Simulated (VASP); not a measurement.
# MnPt with LDA: from relaxation to properties, part 4 of 7

What structure does MnPt take at this level, and what are its properties? The start is a cell from a database of measured crystal structures.

VASP 6.6.1, plane waves and PAW; the level of theory is named at each step.

Still holding for the runs below: The magnetic order is the lowest of the few collinear ones that converged above; longer or canted patterns were not tried. The cell is doubled for it, so bands and modes from the zone boundary of the chemical cell fold onto Γ and the labels are those of the larger cell.

So far. Step 7 (Full relaxation (LDA)): It ends with forces that vanish by symmetry and a pressure of -0.03 GPa. Step 8 (Second relaxation): It ends with forces that vanish by symmetry and a pressure of 0.01 GPa. The volume moved by only 0.06 %, so the volume is settled. The relaxed cell has a = 2.706, c = 3.665 Å (conventional setting).

## (9) Single point with fields (LDA)

Level of this step: LDA, spin-polarised from an antiferromagnetic start; plane waves and PAW (Mn_pv, Pt) (VASP).

A single point on the relaxed cell gives a clean self-consistent state, with density, ELF and potential written out.

The input, INCAR:

```
SYSTEM = MnPt
PREC = Accurate
ENCUT = 400
EDIFF = 1E-06
NELM = 100
ISMEAR = 1
SIGMA = 0.2
LREAL = .FALSE.
ALGO = Normal
GGA = CA
NBANDS = 31
ISPIN = 2
MAGMOM = 3.52 -3.52 0 0
LASPH = .TRUE.
LMAXMIX = 4
LORBIT = 11
LWAVE = .FALSE.
LCHARG = .TRUE.
ISIF = 2
LELF = .TRUE.
LVHAR = .TRUE.
```

The input, POSCAR:

```
MnPt
1.0
    5.4124341025      0.0000000000      0.0000000000
    2.7062170512      2.7062170512      0.0000000000
    0.0000000000      0.0000000000      3.6647727889
Mn Pt
2 2
Direct
    0.0000000000      0.0000000000      0.0000000000
    0.5000000000      0.0000000000      0.0000000000
    0.0000000000      0.5000000000      0.5000000000
    0.5000000000      0.5000000000      0.5000000000
```

The input, KPOINTS:

```
Automatic mesh
0
Gamma
10 10 7
0 0 0
```

PAW data sets: Mn_pv and Pt (LDA family, release 64).

Command:

```
$ mpirun -np 4 vasp_std
```

The program printed:

```text
[banner, memory and clock lines left out]
running    4 mpi-ranks, on    1 nodes
 distrk:  each k-point on    4 cores,    1 groups
 distr:  one band on    1 cores,    4 groups

 POSCAR found type information on POSCAR MnPt
 POSCAR found :  2 types and       4 ions
 LDA part: xc-table for (Slater(with rela. corr.)+CA(PZ))
 , standard interpolation
|                                                                             |
|           W    W    AA    RRRRR   N    N  II  N    N   GGGG   !!!           |
|           W    W   A  A   R    R  NN   N  II  NN   N  G    G  !!!           |
|           W    W  A    A  R    R  N N  N  II  N N  N  G       !!!           |
|           W WW W  AAAAAA  RRRRR   N  N N  II  N  N N  G  GGG   !            |
|           WW  WW  A    A  R   R   N   NN  II  N   NN  G    G                |
|           W    W  A    A  R    R  N    N  II  N    N   GGGG   !!!           |
|                                                                             |
|     The number of bands has been changed from the values supplied in        |
|     The orbitals not found in the WAVECAR file will be initialized with     |
|     random numbers, which is usually adequate. For correlated               |
|     calculations, however, you should redo the groundstate calculation.     |
|     I found NBANDS = 31. Now, NBANDS = 32.                                  |
|                                                                             |

 POSCAR, INCAR and KPOINTS ok, starting setup
 FFT: planning ... GRIDC
 FFT: planning ... GRID_SOFT
 FFT: planning ... GRID
 WAVECAR not read
 entering main loop
       N       E                     dE             d eps       ncg     rms          rms(c)
DAV:   1     0.417383970784E+03    0.41738E+03   -0.21356E+04 11312   0.143E+03
DAV:   2    -0.181885499052E+02   -0.43557E+03   -0.40644E+03 11376   0.418E+02
DAV:   3    -0.393480290985E+02   -0.21159E+02   -0.20319E+02 11904   0.104E+02
DAV:   4    -0.396438664801E+02   -0.29584E+00   -0.29556E+00 12312   0.124E+01
DAV:   5    -0.396497122831E+02   -0.58458E-02   -0.58457E-02 12224   0.180E+00    0.258E+01
DAV:   6    -0.398479298433E+02   -0.19822E+00   -0.26393E+01 11056   0.564E+01    0.257E+01
DAV:   7    -0.366656045226E+02    0.31823E+01   -0.19609E+01 12536   0.562E+01    0.123E+01
DAV:   8    -0.361909220076E+02    0.47468E+00   -0.14633E+00 11976   0.121E+01    0.581E+00
DAV:   9    -0.361789881038E+02    0.11934E-01   -0.28001E-01 12456   0.491E+00    0.299E+00
DAV:  10    -0.361742120894E+02    0.47760E-02   -0.76044E-02 12704   0.266E+00    0.158E+00
DAV:  11    -0.361764554279E+02   -0.22433E-02   -0.11674E-02 11576   0.943E-01    0.447E-01
DAV:  12    -0.361767752247E+02   -0.31980E-03   -0.10749E-03 12536   0.298E-01    0.230E-01
DAV:  13    -0.361767230816E+02    0.52143E-04   -0.35024E-04 12656   0.225E-01    0.101E-01
DAV:  14    -0.361767231267E+02   -0.45112E-07   -0.19420E-04 13000   0.138E-01    0.173E-02
DAV:  15    -0.361767259943E+02   -0.28676E-05   -0.16375E-05 11584   0.301E-02    0.601E-03
DAV:  16    -0.361767260037E+02   -0.93187E-08   -0.26605E-07  6376   0.522E-03
   1 F= -.36176726E+02 E0= -.36183219E+02  d E =0.194786E-01  mag=     0.0000
```

Wall time 32 s (4 MPI ranks of Intel Xeon 6975P-C (Granite Rapids), shared host); peak memory 0.64 GiB.

Parts of OUTCAR (step 9):

```text
   k-points           NKPTS =     84   k-points in BZ     NKDIM =     84   number of bands    NBANDS=     32

   NELECT =      46.0000    total number of electrons

 E-fermi :  11.1688

 spin component 1
 k-point     1 :       0.0000    0.0000    0.0000
  band No.  band energies     occupation
    ...
     17       9.4332      1.00000
     18       9.7325      1.00000
     19      10.5798      1.00013
     20      10.9449      1.03350
     21      10.9449      1.03350
     22      11.4019     -0.03487
     23      12.2805     -0.00000
     24      12.3680     -0.00000
     25      12.4104     -0.00000
     26      12.4104     -0.00000
    ...

 k-point     2 :       0.1000    0.0000    0.0000
  band No.  band energies     occupation
    ...
     18       9.7192      1.00000
     19      10.4639      1.00000
     20      10.5721      1.00010
     21      10.6496      1.00075
     22      10.9444      1.03360
     23      11.7620     -0.00011
     24      12.0026     -0.00000
     25      12.3738     -0.00000
     26      12.3940     -0.00000
     27      12.5674     -0.00000
    ...

  Total       -0.0006891     -0.0006891      0.0010153      0.0000000     -0.0000000      0.0000000
  in kB       -0.0205686     -0.0205686      0.0303051      0.0000000     -0.0000000      0.0000000
  external PRESSURE =      -0.0036107 kB  Pullay stress =       0.0000000 kB

 POSITION                                       TOTAL-FORCE (eV/Angst)
 -----------------------------------------------------------------------------------
      0.00000      0.00000      0.00000         0.000000      0.000000     -0.000000
      2.70622      0.00000      0.00000         0.000000      0.000000     -0.000000
      1.35311      1.35311      1.83239        -0.000000     -0.000000      0.000000
      4.05933      1.35311      1.83239        -0.000000      0.000000     -0.000000
 -----------------------------------------------------------------------------------
    total drift:                                0.000000      0.000000     -0.000000

  FREE ENERGIE OF THE ION-ELECTRON SYSTEM (eV)
  ---------------------------------------------------
  free  energy   TOTEN  =       -36.1767260037 eV

  energy  without entropy=      -36.1962046195  energy(sigma->0) =      -36.18321888

 magnetization (x)
# of ion       s       p       d       tot
------------------------------------------
    1        0.022   0.045   3.189   3.256
    2       -0.022  -0.045  -3.189  -3.256
    3        0.000   0.000   0.000   0.000
    4        0.000   0.000   0.000   0.000
--------------------------------------------------
tot          0.000   0.000  -0.000  -0.000

[... 5 parts as in an earlier step ...]

[... 11 further parts left out ...]
```

With spin, VASP writes an ELF for each channel.

This step gave:

```
electronic steps : 16
bands            : 32
pressure         : -3.61e-4 GPa
```

Valence electrons inside each PAW sphere by angular momentum. Sphere charges, by row:

| atom | s (e) | p (e) | d (e) | tot (e) |
| --- | --- | --- | --- | --- |
| Mn1 | 0.341 | 6.312 | 5.018 | 11.67 |
| Mn2 | 0.341 | 6.312 | 5.018 | 11.67 |
| Pt3 | 0.745 | 0.725 | 8.094 | 9.564 |
| Pt4 | 0.745 | 0.725 | 8.094 | 9.564 |

Spin density in the bc plane at fractional x = 0.000, with atoms of Mn and Pt within 0.2 Å of it.

Ten even steps from '_' (0.0 e/Å³) to '@' (4.9 e/Å³), each cell a mean:
```
##++..__________________::**
--::____________________..::
____________________________
____________________________
____________________________
____________________________
____________________________
____________________________
____________________________
____________________________
::..______________________..
**==..__________________::++
@@**::__________________--##
```
Columns run along b (3.8 Å), rows up along c (3.7 Å). Atoms in or near the plane, at fractional coordinates: Mn at (0.00, 0.00), Pt at (0.50, 0.50).

Electrostatic potential energy in the bc plane at fractional x = 0.000, with atoms of Mn and Pt within 0.2 Å of it. With pseudopotentials it is smooth inside the atoms' cores, unlike the true potential.

Ten even steps from '0' (-67 eV) to '9' (2 eV), each cell a mean:
```
12479999999632
34689999999753
67899887899986
99998644578999
99986310147999
99984100025899
99984100025899
99985200136999
99997532358999
77899876789987
45789999999864
22479999999642
12479999998631
```
Columns run along b (3.8 Å; values clipped at the 3rd and 97th percentile), rows up along c (3.7 Å). Atoms in or near the plane, at fractional coordinates: Mn at (0.00, 0.00), Pt at (0.50, 0.50).

ELF of up spins in the bc plane at fractional x = 0.000, with atoms of Mn and Pt within 0.2 Å of it. It is the smooth field of the valence electrons, not physical close to the nuclei.

Ten even steps from '0' (0.01) to '9' (0.38), each cell a mean:
```
14644666653563
67546777775466
54468999998544
33589976799743
45799511269864
45797201038865
45797102038865
45798300159865
34689854699853
43479999998643
66547888886456
25644676764574
02643566653561
```
Columns run along b (3.8 Å), rows up along c (3.7 Å). Atoms in or near the plane, at fractional coordinates: Mn at (0.00, 0.00), Pt at (0.50, 0.50).

In this run the pressure is 0.00 GPa, small enough to go on.

## (10) Band structure (LDA)

The mesh alone shows little of the dispersion and can miss band extrema, so KPOINTS_OPT adds a path through the symmetry points after the self-consistent cycle.

The input, INCAR:

```
SYSTEM = MnPt
PREC = Accurate
ENCUT = 400
EDIFF = 1E-06
NELM = 100
ISMEAR = 1
SIGMA = 0.2
LREAL = .FALSE.
ALGO = Normal
GGA = CA
NBANDS = 39
ISPIN = 2
MAGMOM = 3.256 -3.256 0 0
LASPH = .TRUE.
LMAXMIX = 4
LORBIT = 11
LWAVE = .FALSE.
LCHARG = .FALSE.
KPAR = 4
```

POSCAR is that of step 9.

KPOINTS is that of step 9.

The input, KPOINTS_OPT:

```
Line mode
16
Line-mode
Reciprocal
  0.00000000   0.00000000   0.00000000 GAMMA
  0.50000000   0.00000000   0.00000000 X

  0.50000000   0.00000000   0.00000000 X
  0.00000000  -0.50000000   0.00000000 M

  0.00000000  -0.50000000   0.00000000 M
  0.00000000   0.00000000   0.00000000 GAMMA

  0.00000000   0.00000000   0.00000000 GAMMA
  0.00000000   0.00000000   0.50000000 Z

  0.00000000   0.00000000   0.50000000 Z
  0.50000000   0.00000000   0.50000000 R

  0.50000000   0.00000000   0.50000000 R
  0.00000000  -0.50000000   0.50000000 A

  0.00000000  -0.50000000   0.50000000 A
  0.00000000   0.00000000   0.50000000 Z

  0.50000000   0.00000000   0.00000000 X
  0.50000000   0.00000000   0.50000000 R

  0.00000000  -0.50000000   0.00000000 M
  0.00000000  -0.50000000   0.50000000 A
```

Command:

```
$ mpirun -np 4 vasp_std
```

The program printed:

```text
[... set-up lines as in an earlier step ...]
 entering main loop
       N       E                     dE             d eps       ncg     rms          rms(c)
DAV:   1     0.422569074506E+03    0.42257E+03   -0.20099E+04 13600   0.118E+03
DAV:   2    -0.160260937262E+02   -0.43860E+03   -0.40733E+03 13265   0.360E+02
DAV:   3    -0.394126246701E+02   -0.23387E+02   -0.22627E+02 14609   0.934E+01
DAV:   4    -0.397041149775E+02   -0.29149E+00   -0.29125E+00 14505   0.105E+01
DAV:   5    -0.397095713037E+02   -0.54563E-02   -0.54562E-02 14662   0.144E+00    0.257E+01
DAV:   6    -0.401575611857E+02   -0.44799E+00   -0.18589E+01 14329   0.471E+01    0.267E+01
DAV:   7    -0.366503168264E+02    0.35072E+01   -0.15929E+01 14464   0.469E+01    0.123E+01
DAV:   8    -0.361827327224E+02    0.46758E+00   -0.11460E+00 14642   0.965E+00    0.591E+00
DAV:   9    -0.361822273295E+02    0.50539E-03   -0.19976E-01 15138   0.395E+00    0.312E+00
DAV:  10    -0.361734368740E+02    0.87905E-02   -0.57063E-02 15256   0.216E+00    0.162E+00
DAV:  11    -0.361764564417E+02   -0.30196E-02   -0.11784E-02 14569   0.834E-01    0.513E-01
DAV:  12    -0.361767008092E+02   -0.24437E-03   -0.91569E-04 14582   0.202E-01    0.252E-01
DAV:  13    -0.361767145626E+02   -0.13753E-04   -0.25583E-04 14780   0.183E-01    0.107E-01
DAV:  14    -0.361767234008E+02   -0.88382E-05   -0.17161E-04 15230   0.117E-01    0.172E-02
DAV:  15    -0.361767259892E+02   -0.25883E-05   -0.23405E-05 14126   0.345E-02    0.614E-03
DAV:  16    -0.361767259706E+02    0.18576E-07   -0.68315E-07  8204   0.783E-03
   1 F= -.36176726E+02 E0= -.36183219E+02  d E =0.194789E-01  mag=    -0.0000
 Start KPOINTS_OPT (optional k-point list driver)
k-point batch [1-84\144]
       N       E                     dE             ncg
DAV:   1     0.214615423803E+05   -0.51106E+05    13568
DAV:   2    -0.146328584753E+05   -0.36094E+05    13251
DAV:   3    -0.165456666850E+05   -0.19128E+04    14632
DAV:   4    -0.165702886763E+05   -0.24622E+02    14217
DAV:   5    -0.165707969764E+05   -0.50830E+00    15105
DAV:   6    -0.165708128651E+05   -0.15889E-01    14580
DAV:   7    -0.165708134702E+05   -0.60512E-03    15322
DAV:   8    -0.165708134953E+05   -0.25107E-04    11435
DAV:   9    -0.165708134969E+05   -0.15389E-05     9088
DAV:  10    -0.165708134973E+05   -0.39313E-06     8303
k-point batch [85-144\144]
       N       E                     dE             ncg
DAV:   1     0.456680388549E+05   -0.69891E+05     9664
DAV:   2     0.198720981120E+05   -0.25796E+05     9479
DAV:   3     0.185238658588E+05   -0.13482E+04    10501
DAV:   4     0.185065124329E+05   -0.17353E+02    10480
DAV:   5     0.185061449295E+05   -0.36750E+00    10702
DAV:   6     0.185061333985E+05   -0.11531E-01    10745
DAV:   7     0.185061329613E+05   -0.43716E-03    10846
DAV:   8     0.185061329435E+05   -0.17840E-04     8837
DAV:   9     0.185061329424E+05   -0.10985E-05     6879
DAV:  10     0.185061329421E+05   -0.28351E-06     6745
```

It took 60 s on 4 MPI ranks; peak memory 1.6 GiB.

From OUTCAR (step 10):

```text
   k-points           NKPTS =     84   k-points in BZ     NKDIM =     84   number of bands    NBANDS=     39

   NELECT =      46.0000    total number of electrons

 E-fermi :  11.1688

 spin component 1
 k-point     1 :       0.0000    0.0000    0.0000
  band No.  band energies     occupation
    ...
     17       9.4331      1.00000
     18       9.7325      1.00000
     19      10.5798      1.00013
     20      10.9449      1.03350
     21      10.9449      1.03350
     22      11.4017     -0.03486
     23      12.2805     -0.00000
     24      12.3680     -0.00000
     25      12.4104     -0.00000
     26      12.4104     -0.00000
    ...

 k-point     2 :       0.1000    0.0000    0.0000
  band No.  band energies     occupation
    ...
     18       9.7192      1.00000
     19      10.4638      1.00000
     20      10.5720      1.00010
     21      10.6495      1.00074
     22      10.9444      1.03360
     23      11.7620     -0.00011
     24      12.0026     -0.00000
     25      12.3737     -0.00000
     26      12.3939     -0.00000
     27      12.5673     -0.00000
    ...

  Total        0.0062031      0.0062031      0.0080190     -0.0000000      0.0000000     -0.0000000
  in kB        0.1851464      0.1851464      0.2393464     -0.0000000      0.0000000     -0.0000000
  external PRESSURE =       0.2032131 kB  Pullay stress =       0.0000000 kB

 POSITION                                       TOTAL-FORCE (eV/Angst)
 -----------------------------------------------------------------------------------
      0.00000      0.00000      0.00000        -0.000000     -0.000000      0.000000
      2.70622      0.00000      0.00000         0.000000      0.000000     -0.000000
      1.35311      1.35311      1.83239        -0.000000      0.000000      0.000000
      4.05933      1.35311      1.83239         0.000000     -0.000000      0.000000
 -----------------------------------------------------------------------------------
    total drift:                                0.000000      0.000000     -0.000000

  FREE ENERGIE OF THE ION-ELECTRON SYSTEM (eV)
  ---------------------------------------------------
  free  energy   TOTEN  =       -36.1767259706 eV

  energy  without entropy=      -36.1962048744  energy(sigma->0) =      -36.18321894

 magnetization (x)
# of ion       s       p       d       tot
------------------------------------------
    1        0.022   0.045   3.189   3.256
    2       -0.022  -0.045  -3.189  -3.256
    3        0.000   0.000   0.000   0.000
    4        0.000   0.000   0.000   0.000
--------------------------------------------------
tot          0.000   0.000   0.000   0.000

[... 8 parts as in an earlier step ...]

[... 8 further parts left out ...]
```

Spin-orbit coupling is off here; with elements this heavy it splits and shifts levels by tenths of an eV or more.

Numbers from this step:

```yaml
bands: 39
pressure: 0.02032 GPa
```

Both spin channels agree. Electronic bands along the path, in eV, zero at the Fermi level; # counts the bands kept:

| point | #14 | #15 | #16 | #17 | #18 | #19 | #20 | #21 |
| --- | --- | --- | --- | --- | --- | --- | --- | --- |
| Γ | -0.22 | -0.22 | 0.23 | 1.11 | 1.20 | 1.24 | 1.24 | 1.26 |
| 0.47 of the way | -1.46 | -1.18 | -1.07 | -0.23 | 0.48 | 0.78 | 0.89 | 1.09 |
| X | -2.18 | -2.15 | -1.33 | -0.23 | -0.05 | -0.02 | 0.35 | 0.91 |
| 0.47 of the way | -2.21 | -1.92 | -1.75 | -1.01 | 0.04 | 0.39 | 0.49 | 0.86 |
| M | -2.49 | -2.17 | -2.15 | -2.09 | 0.00 | 0.00 | 0.27 | 1.76 |
| 0.47 of the way | -2.04 | -1.72 | -1.03 | -0.87 | 0.55 | 0.61 | 0.63 | 1.05 |
| Γ | -0.22 | -0.22 | 0.23 | 1.11 | 1.20 | 1.24 | 1.24 | 1.26 |
| 0.47 of the way | -1.62 | -0.96 | -0.42 | 0.24 | 0.46 | 0.46 | 0.78 | 1.06 |
| Z | -2.27 | -2.24 | -1.27 | -0.34 | -0.34 | 0.18 | 0.24 | 0.52 |
| 0.53 of the way | -2.29 | -2.18 | -1.69 | -1.36 | 0.24 | 0.32 | 0.39 | 0.66 |
| R | -2.38 | -2.17 | -1.93 | -1.88 | 0.24 | 0.35 | 0.45 | 0.87 |
| 0.47 of the way | -2.32 | -2.12 | -1.83 | -1.17 | 0.49 | 0.58 | 0.73 | 0.79 |
| A | -0.97 | -0.97 | -0.73 | -0.52 | -0.52 | -0.49 | 0.93 | 1.02 |
| 0.47 of the way | -2.52 | -2.28 | -1.54 | -0.68 | 0.29 | 0.36 | 0.73 | 0.80 |
| Z | -2.27 | -2.24 | -1.27 | -0.34 | -0.34 | 0.18 | 0.24 | 0.52 |
| jump to X | -2.18 | -2.15 | -1.33 | -0.23 | -0.05 | -0.02 | 0.35 | 0.91 |
| 0.47 of the way | -2.07 | -1.78 | -1.64 | -1.17 | 0.30 | 0.54 | 0.61 | 0.84 |
| R | -2.38 | -2.17 | -1.93 | -1.88 | 0.24 | 0.35 | 0.45 | 0.87 |
| jump to M | -2.49 | -2.17 | -2.15 | -2.09 | 0.00 | 0.00 | 0.27 | 1.76 |
| 0.47 of the way | -2.43 | -2.39 | -1.78 | -1.12 | 0.34 | 0.34 | 0.91 | 1.44 |
| A | -0.97 | -0.97 | -0.73 | -0.52 | -0.52 | -0.49 | 0.93 | 1.02 |

Of the projections kept (Mn, Pt), the largest for each band there; the rest of the weight can lie on other orbitals:

| point | #14 | #15 | #16 | #17 | #18 | #19 | #20 | #21 |
| --- | --- | --- | --- | --- | --- | --- | --- | --- |
| Γ | Mn 0.61 | Mn 0.61 | Pt 1.00 | Mn 0.99 | Mn 0.70 | Pt 0.63 | Pt 0.63 | Mn 0.85 |
| X | Mn 0.74 | Mn 0.81 | Mn 0.68 | Mn 0.62 | Mn 0.86 | Mn 0.84 | Mn 0.95 | Mn 0.78 |
| M | Mn 0.99 | Pt 1.00 | Pt 1.00 | Mn 0.82 | Mn 0.97 | Mn 0.97 | Mn 0.98 | Pt 0.94 |
| Γ | Mn 0.61 | Mn 0.61 | Pt 1.00 | Mn 0.99 | Mn 0.70 | Pt 0.63 | Pt 0.63 | Mn 0.85 |
| Z | Pt 1.00 | Mn 0.96 | Pt 1.00 | Mn 0.92 | Mn 0.92 | Mn 0.98 | Pt 1.00 | Mn 0.98 |
| R | Mn 0.99 | Mn 0.66 | Mn 0.72 | Mn 0.72 | Mn 0.84 | Mn 0.86 | Mn 0.99 | Mn 0.57 |

There is no gap at this level.

[end of part 4 of 7]

[Lines on the potential files, build, host, timing and source positions are cut from VASP's logs without a mark.]

[Logs are printed without paths, hosts, clocks, repeated set-up lines and the standing remarks that a program may print on its own settings, such as how far it seeks lower states.]

[Hosts, paths, dates, database ids (printed as entryN), source tags and the programs' standing remarks are cut or masked in the printed files.]

[A measured line is paired with the nearest computed mode of its activity, which favours agreement.]

[In band tables of VASP the shares of atoms and orbitals are scaled to a sum of 1 inside the atoms' spheres.]
